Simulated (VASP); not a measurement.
# RbBi (Fm-3m) in VASP: further runs

The runs below take RbBi through relaxation of cell and atoms, single point, with PBE.

Everything below comes from runs of VASP 6.6.1. Logs are shortened: lines on timing, memory, paths and dates and some standing lists are left out, and cuts for length are marked.

## 1. The cell of the first run

Symmetry: Fm-3m, No. 225, cubic system. The conventional cell has a = 6.970 Å, b = 6.970 Å, c = 6.970 Å, α = 90.00°, β = 90.00°, γ = 90.00°. Rb (site symmetry m-3m) has 6 Bi at 3.48 Å within 4.6 Å. Bi (site symmetry m-3m) has 6 Rb at 3.48 Å within 4.6 Å.

## 2. Relaxation of cell and atoms, PBE

INCAR

```
SYSTEM = RbBi
PREC = Accurate
ENCUT = 500
EDIFF = 1E-7
ISMEAR = -1
SIGMA = 0.1
LREAL = .False.
LASPH = .True.
NELM = 120
ALGO = Normal
ISIF = 3
LWAVE = .False.
LCHARG = .False.
GGA = PE
IBRION = 2
NSW = 80
EDIFFG = -0.01
GGA_COMPAT = .False.
NELMIN = 4
```

KPOINTS

```
Automatic mesh
0
Gamma
  5 5 5
  0 0 0
```

POSCAR

```
RbBi
1.0
    0.0000000000      3.4850000000      3.4850000000
    3.4850000000      0.0000000000      3.4850000000
    3.4850000000      3.4850000000      0.0000000000
Rb Bi
1 1
Direct
    0.0000000000      0.0000000000      0.0000000000
    0.5000000000      0.5000000000      0.5000000000
```

Potentials or basis: VASP PAW PBE potentials, release 64 (Rb_sv, Bi_d).

The run is started by

```console
> cat potpaw_PBE.64/Rb_sv/POTCAR potpaw_PBE.64/Bi_d/POTCAR > POTCAR
> mpirun -np 1 vasp_std > vasp.out
```

OUTCAR:

```text
SYSTEM = RbBi
   PREC = Accurate
   ENCUT = 500
   EDIFF = 1E-7
   ISMEAR = -1
   LREAL = .False.
   LASPH = .True.
   NELM = 120
   ISIF = 3
   GGA = PE
   IBRION = 2
   NSW = 80
   EDIFFG = -0.01
   NELMIN = 4

 ion  position               nearest neighbor table
   1  0.000  0.000  0.000-   2 3.48   2 3.48   2 3.48   2 3.48   2 3.48   2 3.48
   2  0.500  0.500  0.500-   1 3.48   1 3.48   1 3.48   1 3.48   1 3.48   1 3.48

  LATTYP: Found a face centered cubic cell.
 ALAT       =     6.9700000000

  Lattice vectors:

 A1 = (   0.0000000000,   3.4850000000,   3.4850000000)
 A2 = (   3.4850000000,   0.0000000000,   3.4850000000)
 A3 = (   3.4850000000,   3.4850000000,   0.0000000000)

Analysis of symmetry for initial positions (statically):
=====================================================================
 Subroutine PRICEL returns:
 Original cell was already a primitive cell.

 Routine SETGRP: Setting up the symmetry group for a
 face centered cubic supercell.

 Subroutine GETGRP returns: Found 48 space group operations
 (whereof 48 operations were pure point group operations)
 out of a pool of 48 trial point group operations.

The static configuration has the point symmetry O_h .

Analysis of symmetry for dynamics (positions and initial velocities):
=====================================================================
 Subroutine PRICEL returns:
 Original cell was already a primitive cell.

 Routine SETGRP: Setting up the symmetry group for a
 face centered cubic supercell.

 Subroutine GETGRP returns: Found 48 space group operations
 (whereof 48 operations were pure point group operations)
 out of a pool of 48 trial point group operations.

The dynamic configuration has the point symmetry O_h .

 Subroutine INISYM returns: Found 48 space group operations
 (whereof 48 operations are pure point group operations),
 and found     1 'primitive' translations

----------------------------------------------------------------------------------------

                                     Primitive cell

  volume of cell :      84.6522

  direct lattice vectors                    reciprocal lattice vectors
     0.000000000  3.485000000  3.485000000    -0.143472023  0.143472023  0.143472023
     3.485000000  0.000000000  3.485000000     0.143472023 -0.143472023  0.143472023
     3.485000000  3.485000000  0.000000000     0.143472023  0.143472023 -0.143472023

  length of vectors
     4.928534265  4.928534265  4.928534265     0.248500833  0.248500833  0.248500833

  position of ions in fractional coordinates (direct lattice)
     0.000000000  0.000000000  0.000000000
     0.500000000  0.500000000  0.500000000

  ion indices of the primitive-cell ions
   primitive index   ion index
                 1           1
                 2           2

----------------------------------------------------------------------------------------

 KPOINTS: Automatic mesh

Automatic generation of k-mesh.
 Grid dimensions read from file:
 generate k-points for:    5    5    5

 Generating k-lattice:

  Cartesian coordinates                     Fractional coordinates (reciprocal lattice)
    -0.028694405  0.028694405  0.028694405     0.200000000  0.000000000  0.000000000
     0.028694405 -0.028694405  0.028694405     0.000000000  0.200000000  0.000000000
     0.028694405  0.028694405 -0.028694405     0.000000000  0.000000000  0.200000000

  Length of vectors
     0.049700167  0.049700167  0.049700167

  Shift w.r.t. Gamma in fractional coordinates (k-lattice)
     0.000000000  0.000000000  0.000000000

 Subroutine IBZKPT returns following result:
 ===========================================

 Found     10 irreducible k-points:

 Following reciprocal coordinates:
            Coordinates               Weight
  0.000000  0.000000  0.000000      1.000000
  0.200000  0.000000  0.000000      8.000000
  0.400000  0.000000  0.000000      8.000000
  0.200000  0.200000  0.000000      6.000000
  0.400000  0.200000  0.000000     24.000000
 -0.400000  0.200000  0.000000     24.000000
 -0.200000  0.200000  0.000000     12.000000
  0.400000  0.400000  0.000000      6.000000
 -0.400000  0.400000  0.000000     12.000000
 -0.400000  0.400000  0.200000     24.000000
   k-points           NKPTS =     10   k-points in BZ     NKDIM =     10   number of bands    NBANDS=     16
   number of dos      NEDOS =    301   number of ions     NIONS =      2
   total plane-waves  NPLWV =  46656
   dimension x,y,z NGX =    36 NGY =   36 NGZ =   36
   dimension x,y,z NGXF=    72 NGYF=   72 NGZF=   72
   ions per type =               1   1
   NGX,Y,Z   is equivalent  to a cutoff of  12.14, 12.14, 12.14 a.u.
   NGXF,Y,Z  is equivalent  to a cutoff of  24.29, 24.29, 24.29 a.u.
 SYSTEM =  RbBi
   PREC   = accura    normal or accurate (medium, high low for compatibility)
   ISTART =      0    job   : 0-new  1-cont  2-samecut
   ICHARG =      2    charge: 1-file 2-atom 10-const
   ISPIN  =      1    spin polarized calculation?
   LNONCOLLINEAR =      F non collinear calculations
   LSORBIT =      F    spin-orbit coupling
   LASPH  =      T    aspherical Exc in radial PAW
   ENCUT  =  500.0 eV  36.75 Ry    6.06 a.u.   8.99  8.99  8.99*2*pi/ulx,y,z
   NELM   =    120;   NELMIN=  4; NELMDL= -5     # of ELM steps
   EDIFF  = 0.1E-06   stopping-criterion for ELM
   LREAL  =      F    real-space projection
   EDIFFG = -.1E-01   stopping-criterion for IOM
   NSW    =     80    number of steps for IOM
   IBRION =      2    ionic relax: 0-MD 1-quasi-New 2-CG
   NFREE  =      1    steps in history (QN), initial steepest desc. (CG)
   ISIF   =      3    stress and relaxation
   ISYM   =      2    0-nonsym 1-usesym 2-fastsym
   POTIM  = 0.5000    time-step for ionic-motion
   TEBEG  =    0.0;   TEEND  =   0.0 temperature during run
   PSTRESS=    0.0 pullay stress
   NELECT =      24.0000    total number of electrons
   NUPDOWN=      -1.0000    fix difference up-down
   EMIN   =  10.00;   EMAX   =-10.00  energy-range for DOS
   EFERMI =   0.00;   METHOD = LEGACY
   ISMEAR =    -1;   SIGMA  =   0.10  broadening in eV -4-tet -1-fermi 0-gaus
   EFERMI_NEDOS =   21; number of points for ismear=-14 and -15
   IALGO  =     38    algorithm
   IMIX   =      4    mixing-type and parameters
     AMIX     =   0.40;   BMIX     =  1.00
     AMIX_MAG =   1.60;   BMIX_MAG =  1.00
  volume/ion in A,a.u.               =      42.33       285.63
  Fermi-wavevector in a.u.,A,eV,Ry     =   1.075472  2.032347 15.737045  1.156640
  Thomas-Fermi vector in A             =   2.211330
   LORBIT       =      0    0 simple, 1 ext, 2 COOP (PROOUT), +10 PAW based schemes
   GGA     = PE    functional components
   LHFCALC =     F    Hartree Fock is set to
   AEXX    =    0.0000 exact exchange contribution
   IVDW    =     0    specifies the selected vdW correction
   LEPSILON=     F    determine dielectric tensor
   LRPA    =     F    only Hartree local field effects (RPA)
 conjugate gradient relaxation of ions
 non-spin polarized calculation
  energy-cutoff  :      500.00
  volume of cell :       84.65
 maximum number of plane-waves:      2168
   NGX = 17   NGY = 17   NGZ = 17

--------------------------------------- Ionic step        1  -------------------------------------------

 number of electron      24.0000005 magnetization

 Free energy of the ion-electron system (eV)
  ---------------------------------------------------
  ext. energy  EPLUGINS =         0.00000000
  ---------------------------------------------------
  free energy    TOTEN  =        -3.91015851 eV

  energy without entropy =       -3.76121351  energy(sigma->0) =       -3.83568601

------------------------ aborting loop because EDIFF is reached ----------------------------------------

  FORCE on cell =-STRESS in cart. coord.  units (eV):
  Direction    XX          YY          ZZ          XY          YZ          ZX
  --------------------------------------------------------------------------------------
  -------------------------------------------------------------------------------------
  Total        2.0405358      2.0405358      2.0405358      0.0000000      0.0000000     -0.0000000
  in kB       38.6203727     38.6203727     38.6203727      0.0000000      0.0000000     -0.0000000
  external PRESSURE =      38.6203727 kB  Pullay stress =       0.0000000 kB

 VOLUME and BASIS-vectors are now :
 -----------------------------------------------------------------------------
  energy-cutoff  :      500.00
  volume of cell :       84.65
      direct lattice vectors                 reciprocal lattice vectors
     0.000000000  3.485000000  3.485000000    -0.143472023  0.143472023  0.143472023
     3.485000000  0.000000000  3.485000000     0.143472023 -0.143472023  0.143472023
     3.485000000  3.485000000  0.000000000     0.143472023  0.143472023 -0.143472023
[... 109 lines left out ...]
 POSITION                                       TOTAL-FORCE (eV/Angst)
 -----------------------------------------------------------------------------------
      3.78555      7.57110      3.78555         0.000000     -0.000000     -0.000000
      3.78555      3.78555      3.78555         0.000000      0.000000      0.000000
 -----------------------------------------------------------------------------------
    total drift:                                0.000000      0.000000      0.000000

  FREE ENERGIE OF THE ION-ELECTRON SYSTEM (eV)
  ---------------------------------------------------
  free  energy   TOTEN  =        -4.1425507122 eV

  energy  without entropy=       -3.9623376742  energy(sigma->0) =       -4.05244419

--------------------------------------- Ionic step        5  -------------------------------------------

 number of electron      23.9999991 magnetization

 Free energy of the ion-electron system (eV)
  ---------------------------------------------------
  ext. energy  EPLUGINS =         0.00000000
  ---------------------------------------------------
  free energy    TOTEN  =        -4.14259938 eV

  energy without entropy =       -3.96178021  energy(sigma->0) =       -4.05218979

 E-fermi :   0.8064     XC(G=0):  -7.1662

 val. band max:        0.7824515285   @ k =   0.4000   0.2000   0.0000
 cond. band min:       0.8113129295   @ k =  -0.4000   0.2000   0.0000
 fundamental gap:      0.0288614010
 Fermi energy:         0.8064295438

 k-point     1 :       0.0000    0.0000    0.0000
  band No.  band energies     occupation
      1     -25.9179      2.00000
      2     -21.2070      2.00000
      3     -21.2070      2.00000
      4     -21.1958      2.00000
      5     -21.1958      2.00000
      6     -21.1958      2.00000
[... 8 lines left out ...]
     15       5.3106      0.00000
     16       5.3106      0.00000
[... 191 lines left out ...]
 POSITION                                       TOTAL-FORCE (eV/Angst)
 -----------------------------------------------------------------------------------
      0.00000      0.00000      0.00000        -0.000000      0.000000     -0.000000
      3.79156      3.79156      3.79156         0.000000     -0.000000      0.000000
 -----------------------------------------------------------------------------------
    total drift:                                0.000000      0.000000      0.000000

  FREE ENERGIE OF THE ION-ELECTRON SYSTEM (eV)
  ---------------------------------------------------
  free  energy   TOTEN  =        -4.1425993752 eV

  energy  without entropy=       -3.9617802054  energy(sigma->0) =       -4.05218979

 reached required accuracy - stopping structural energy minimisation
```

It took 61 s on 1 thread of Intel Xeon 8481C, shared host; peak memory 0.21 GiB.

Results:

```
Free energy                           : -4.1426 eV
Relaxed volume                        : 54.51 Å³/atom
Relaxed cell                          : a = 5.362 Å, b = 5.362 Å, c = 5.362 Å, α = 60.00°, β = 60.00°, γ = 60.00°
Space group after relaxing (to 0.1 Å) : Fm-3m (No. 225)
Energy gained by relaxing             : 116.2 meV/atom
Ionic steps                           : 5
Pressure after relaxing               : 0.0 GPa
Band gap on the k mesh                : zero (bands 12 and 13 overlap by 0.76 eV)
```

The path:
```csv
step,energy change (eV),largest force (eV/Å),pressure (GPa),volume (Å³)
1,0.0000,0.0000,3.86,84.65
2,-0.1945,0.0000,1.20,97.78
3,-0.2296,0.0000,0.28,105.69
4,-0.2324,0.0000,0.04,108.50
5,-0.2324,0.0000,-0.01,109.01
```

Final structure:
```
CELL_PARAMETERS angstrom
0.00000 3.79156 3.79156
3.79156 0.00000 3.79156
3.79156 3.79156 0.00000
ATOMIC_POSITIONS crystal
Rb 0.00000 0.00000 0.00000
Bi 0.50000 0.50000 0.50000
```

Levels at points of the mesh, in eV from the Fermi level:
| k point | band 7 | band 8 | band 9 | band 10 | band 11 | band 12 | band 13 | band 14 | band 15 | band 16 |
| --- | --- | --- | --- | --- | --- | --- | --- | --- | --- | --- |
| (0.00, 0.00, 0.00) | -10.84 | -10.84 | -10.84 | -9.80 | 0.61 | 0.61 | 0.61 | 2.12 | 4.50 | 4.50 |

Caveat: the volume moved by over 15 % at a fixed basis, so the end points are rough; spin-orbit coupling is left out, which moves the levels of the heavy elements.

## 3. Single point, PBE

This run uses another cell than the first one, of 32.23 Å³/atom.

INCAR

```
SYSTEM = RbBi
ALGO     = Normal         ! electronic algorithm
EDIFF    = 1E-6           ! SCF threshold, eV
ENCUT    = 500            ! plane-wave cutoff, eV
GGA      = PE             ! functional
GGA_COMPAT= .False.      
ISIF     = 2              ! what is computed and relaxed
ISMEAR   = -1             ! smearing method
LASPH    = .True.         ! aspherical terms in the spheres
LCHARG   = .False.        ! write CHGCAR
LREAL    = .False.        ! projectors in reciprocal space
LWAVE    = .False.        ! write WAVECAR
NBANDS   = 19             ! bands
NELM     = 120            ! most SCF steps
PREC     = Accurate       ! precision mode
SIGMA    = 0.1            ! smearing width, eV
```

KPOINTS

```
k-points
0
Gamma
  5 5 5
  0 0 0
```

POSCAR

```
RbBi
1.0
    0.0000000000      3.1824601027      3.1824601027
    3.1824601027      0.0000000000      3.1824601027
    3.1824601027      3.1824601027      0.0000000000
Rb Bi
1 1
Direct
    0.0000000000      0.0000000000      0.0000000000
    0.5000000000      0.5000000000      0.5000000000
```

Potentials or basis: VASP PAW PBE potentials, release 64 (Rb_sv, Bi_d).

The run is started by

```console
> cat potpaw_PBE.64/Rb_sv/POTCAR potpaw_PBE.64/Bi_d/POTCAR > POTCAR
> mpirun -np 1 vasp_std > vasp.out
```

Run time: 16 s. Hardware: 1 thread of Intel Xeon 8481C, shared host; peak memory 0.2 GiB.

It converged, with:

```yaml
Free_energy: -2.8564 eV
Pressure: 15.0 GPa
Band_gap_on_the_k_mesh: zero (bands 12 and 13 overlap by 1.71 eV)
```

Levels at points of the mesh, in eV from the Fermi level:
| k point | band 8 | band 9 | band 10 | band 11 | band 12 | band 13 | band 14 | band 15 |
| --- | --- | --- | --- | --- | --- | --- | --- | --- |
| (0.00, 0.00, 0.00) | -10.63 | -10.63 | -10.53 | 1.54 | 1.54 | 1.54 | 4.30 | 4.38 |

Caveat: the cell stands under pressure; spin-orbit coupling is left out, which moves the levels of the heavy elements.

(Continued in part 2 of 2.)

The gap in the log of VASP goes by the Fermi energy; the results here count the filled bands.